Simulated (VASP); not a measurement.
Calculation: PBE GGA, VASP's PBE PAW potentials (set 64) (plane waves; VASP 6.6.1).

The input files of a VASP run:

### INCAR
```
ALGO = Normal
IDIPOL = 3
ENCUT = 450
ISMEAR = 0   # Gaussian
DIPOL = 0.5 0.5 0.5
MAGMOM = 60*0.0167
LDIPOL = .TRUE.
LORBIT = 11
LVHAR = .TRUE.
NUPDOWN = 1
LMAXMIX = 4   # l cut-off of mixed one-centre charges
NELMIN = 4
ISPIN = 2   # spin-polarised
LCHARG = .FALSE.
NELM = 100
SIGMA = 0.05
EDIFF = 1E-6
SYSTEM = Al in layer 2 of a Ge(100) film
LREAL = Auto
SYMPREC = 1E-4
LWAVE = .FALSE.
LASPH = .TRUE.
PREC = Normal
GGA = PE   # PBE
```

POSCAR:
```
Al in layer 2 of a Ge(100) film
8.145870
  1.0000000000   0.0000000000   0.0000000000
  0.0000000000   1.0000000000   0.0000000000
  0.0000000000   0.0000000000   3.8451387022
Ge Al H
43 1 16
Direct
  0.9997683383   0.0000000102   0.2692893520
  0.2500310534   0.9997152454   0.3141219185
  0.2501847985   0.2492652664   0.3602700607
  0.0007385810   0.2495045754   0.4066732972
  0.0014150071   0.0000132126   0.4532576117
  0.2500097102   0.0001655686   0.5002020601
  0.2501970381   0.2511769622   0.5462954629
  0.9998007673   0.2481643492   0.5924940325
  0.0092110512   0.9998367329   0.6394202865
  0.2498509558   0.2562746710   0.7350500758
  0.9992089492   0.5000869257   0.2698683786
  0.2495536973   0.4999705464   0.3145106848
  0.2503526721   0.7505863076   0.3603355757
  0.0008384744   0.7506393644   0.4066930457
  0.0016212618   0.5000187906   0.4529205203
  0.2509594910   0.4999154186   0.4995726111
  0.2500158049   0.7488910236   0.5462405865
  0.9995589832   0.7518329329   0.5924966078
  0.0027103735   0.5000024167   0.6387951626
  0.2502055805   0.5003739647   0.6864869521
  0.2499732089   0.7440545274   0.7351975973
  0.5001604360   0.9998202359   0.2692843398
  0.7499820954   0.9998655438   0.3143446120
  0.7499820971   0.2493692487   0.3606922149
  0.4996658007   0.2495404511   0.4067325066
  0.4987154162   0.0001086062   0.4533118607
  0.7501146856   0.0003835861   0.4989495153
  0.7498783919   0.2506777699   0.5457208933
  0.5004218249   0.2480973708   0.5926514934
  0.4916000350   0.0001985581   0.6396723014
  0.7507350665   0.9998675831   0.6813830183
  0.7501952161   0.2457255697   0.7275610229
  0.4996516921   0.5000707976   0.2696550686
  0.7492354462   0.4997872764   0.3147729090
  0.7502255612   0.7502140008   0.3607633750
  0.4998377091   0.7504137012   0.4067682796
  0.4997852720   0.4999533892   0.4530151091
  0.7506727960   0.4998928241   0.4988329408
  0.7501698642   0.7495648398   0.5455415666
  0.5004730104   0.7527501107   0.5924521294
  0.4978151810   0.5004312960   0.6386918554
  0.7501408205   0.5000137554   0.6837051365
  0.7503550198   0.7540861819   0.7276550744
  0.2495970710   0.0000827403   0.6903536176
  0.9991711972   0.1512513074   0.2392275904
  0.9992816682   0.8488981110   0.2391825925
  0.3983033507   0.2831103478   0.7656723592
  0.1012509794   0.2832730744   0.7655470899
  0.9997449126   0.6508044053   0.2397080961
  0.9998063040   0.3492918929   0.2397156225
  0.3979894056   0.7170903266   0.7658083799
  0.1014475313   0.7169433576   0.7657235142
  0.5008202253   0.1513214501   0.2391943742
  0.5007066762   0.8489863462   0.2391818931
  0.9013887624   0.2447168498   0.7576821355
  0.5984947353   0.2439376858   0.7574996620
  0.4999705557   0.6509032333   0.2395918686
  0.4999042108   0.3491721962   0.2396091124
  0.9013894415   0.7553787224   0.7577480281
  0.5983967369   0.7559714440   0.7574819603
```

File KPOINTS:
```
Automatic mesh
0
Gamma
3 3 1
0 0 0
```

POTCAR, in this order: Ge Al H (PBE.64 set). Program: vasp_std. Read from the step before: WAVECAR.

What VASP printed:

**OSZICAR**
```
       N       E                     dE             d eps       ncg     rms          rms(c)
DAV:   1    -0.245253480520E+03   -0.24525E+03   -0.19706E-03  3497   0.177E-01    0.375E-02
DAV:   2    -0.245253881784E+03   -0.40126E-03   -0.98396E-03  3976   0.396E-01    0.625E-02
DAV:   3    -0.245252970576E+03    0.91121E-03   -0.31395E-03  3912   0.226E-01    0.465E-03
DAV:   4    -0.245252972874E+03   -0.22979E-05   -0.41044E-05  3280   0.104E-02    0.264E-03
DAV:   5    -0.245252973048E+03   -0.17408E-06   -0.34764E-06  2680   0.373E-03
   1 F= -.24525297E+03 E0= -.24525101E+03  d E =-.393480E-02  mag=     1.0000
```

### OUTCAR
```
------------------------ aborting loop because EDIFF is reached ----------------------------------------
  FORCE on cell =-STRESS in cart. coord.  units (eV):
  Direction    XX          YY          ZZ          XY          YZ          ZX
  --------------------------------------------------------------------------------------
  Total        8.3010143      7.5747660     -2.5576100      0.0003250      0.0822642     -0.0473914
  in kB        6.3990766      5.8392272     -1.9716076      0.0002506      0.0634157     -0.0365331
  external PRESSURE =       3.4222321 kB  Pullay stress =       0.0000000 kB
  volume of cell :     2078.38
      direct lattice vectors                 reciprocal lattice vectors
     8.145870000  0.000000000  0.000000000     0.122761596  0.000000000  0.000000000
     0.000000000  8.145870000  0.000000000     0.000000000  0.122761596  0.000000000
     0.000000000  0.000000000 31.322000000     0.000000000  0.000000000  0.031926441
 POSITION                                       TOTAL-FORCE (eV/Angst)
 -----------------------------------------------------------------------------------
      8.14398      0.00000      8.43468         0.019480     -0.002372      0.006496
      2.03672      8.14355      9.83893         0.001485     -0.001573      0.000631
      2.03797      2.03048     11.28438        -0.006009      0.002032      0.014317
      0.00602      2.03243     12.73782        -0.008073      0.018453     -0.007312
      0.01153      0.00011     14.19693        -0.019839      0.007374     -0.013431
      2.03655      0.00135     15.66733         0.000823     -0.001280      0.009777
      2.03807      2.04605     17.11107         0.004934      0.000776     -0.004823
      8.14425      2.02151     18.55810        -0.004463      0.006569      0.018434
      0.07503      8.14454     20.02792         0.000940      0.010295      0.002869
      2.03525      2.08758     23.02324         0.018180      0.030950      0.040328
      8.13943      4.07364      8.45282         0.004984     -0.002229     -0.005849
      2.03283      4.07270      9.85110         0.019258     -0.000034     -0.023793
      2.03934      6.11418     11.28643        -0.003772     -0.021428      0.021919
      0.00683      6.11461     12.73844        -0.004196     -0.035231      0.006001
      0.01321      4.07309     14.18638        -0.003290     -0.008591      0.027208
      2.04428      4.07225     15.64761         0.002389      0.007043     -0.011841
      2.03660      6.10037     17.10935         0.001615     -0.002128     -0.000007
      8.14228      6.12433     18.55818         0.008957     -0.013860      0.003030
      0.02208      4.07295     20.00834        -0.005887      0.001392     -0.000743
      2.03814      4.07598     21.50214         0.001951     -0.004859      0.004878
      2.03625      6.06097     23.02786        -0.022630     -0.009610     -0.010497
      4.07424      8.14441      8.43452        -0.006018      0.100279      0.026088
      6.10926      8.14477      9.84590        -0.001357     -0.019568      0.018169
      6.10926      2.03133     11.29760         0.004331     -0.013988     -0.007225
      4.07021      2.03272     12.73968        -0.008240      0.018321     -0.000784
      4.06247      0.00088     14.19863         0.015819     -0.002953     -0.014226
      6.11034      0.00312     15.62810         0.003305     -0.013838      0.036419
      6.10841      2.04199     17.09307         0.010687     -0.004858     -0.001351
      4.07637      2.02097     18.56303        -0.005135      0.012444      0.006407
      4.00451      0.00162     20.03582        -0.023303     -0.007251      0.016712
      6.11539      8.14479     21.34228        -0.004329     -0.003615     -0.052467
      6.11099      2.00165     22.78867         0.002563      0.013496      0.072490
      4.07010      4.07351      8.44614         0.008626     -0.011814      0.002213
      6.10317      4.07120      9.85932        -0.010102      0.009706     -0.000299
      6.11124      6.11115     11.29983        -0.003745      0.012674     -0.032050
      4.07161      6.11277     12.74080        -0.003795     -0.015624      0.003797
      4.07119      4.07256     14.18934         0.003197      0.002586      0.016245
      6.11488      4.07206     15.62445        -0.004212     -0.002667      0.027305
      6.11079      6.10586     17.08745         0.001225      0.013935      0.030475
      4.07679      6.13180     18.55679         0.010506     -0.020445      0.012444
      4.05514      4.07645     20.00511        -0.016528      0.012663      0.005869
      6.11055      4.07305     21.41501         0.006542      0.000993     -0.006175
      6.11229      6.14269     22.79161        -0.022134      0.012120      0.026929
      2.03319      0.00067     21.62326         0.022062     -0.007733      0.006063
      8.13912      1.23207      7.49309         0.004120     -0.009093     -0.007465
      8.14002      6.91501      7.49168         0.001547      0.006673     -0.010254
      3.24453      2.30618     23.98239        -0.018196      0.007652     -0.026721
      0.82478      2.30751     23.97847         0.006626      0.013332     -0.013329
      8.14379      5.30137      7.50814        -0.006586      0.015258     -0.017363
      8.14429      2.84529      7.50837        -0.005344     -0.013042     -0.015809
      3.24197      5.84132     23.98665         0.018009     -0.015189     -0.005665
      0.82638      5.84013     23.98399         0.005501     -0.013861     -0.019192
      4.07962      1.23264      7.49205        -0.002477     -0.035507      0.011158
      4.07869      6.91573      7.49166        -0.000526     -0.014425     -0.026572
      7.34260      1.99343     23.73212        -0.022154     -0.007627     -0.024967
      4.87526      1.98708     23.72640         0.017468     -0.007090     -0.025232
      4.07270      5.30217      7.50450         0.002828      0.023399     -0.028953
      4.07215      2.84431      7.50504         0.002232     -0.026401     -0.029556
      7.34260      6.15322     23.73418        -0.006516      0.004899     -0.010984
      4.87446      6.15805     23.72585         0.016665      0.004473     -0.019735
 -----------------------------------------------------------------------------------
    total drift:                                0.004031      0.058347     -0.655335
  FREE ENERGIE OF THE ION-ELECTRON SYSTEM (eV)
  ---------------------------------------------------
  free  energy   TOTEN  =      -245.2529730483 eV

  energy  without entropy=     -245.2490382452  energy(sigma->0) =     -245.25100565

 total charge

# of ion       s       p       d       tot
------------------------------------------
    1        1.102   1.367   0.081   2.550
    2        1.121   1.238   0.053   2.412
    3        1.129   1.211   0.054   2.394
    4        1.133   1.204   0.054   2.390
    5        1.134   1.201   0.053   2.389
    6        1.135   1.199   0.053   2.387
    7        1.135   1.201   0.053   2.389
    8        1.135   1.193   0.053   2.380
    9        1.137   1.225   0.048   2.409
   10        1.112   1.354   0.073   2.539
   11        1.102   1.370   0.081   2.554
   12        1.121   1.238   0.053   2.413
   13        1.129   1.211   0.054   2.394
   14        1.132   1.205   0.054   2.391
   15        1.134   1.200   0.053   2.388
   16        1.134   1.202   0.054   2.390
   17        1.135   1.201   0.053   2.389
   18        1.135   1.193   0.053   2.380
   19        1.131   1.198   0.053   2.381
   20        1.130   1.204   0.050   2.383
   21        1.112   1.355   0.073   2.540
   22        1.102   1.367   0.081   2.550
   23        1.122   1.234   0.053   2.409
   24        1.129   1.210   0.054   2.393
...
```
(Selected blocks of OUTCAR.)

This is a single-point run, and its electronic loop converged. The geometry is not fully relaxed: forces of up to 0.10 eV/Å remain. The total moment of 1 μB is imposed by NUPDOWN, not found by the run.

The cell is a thin slab with vacuum, built from Ge (diamond).
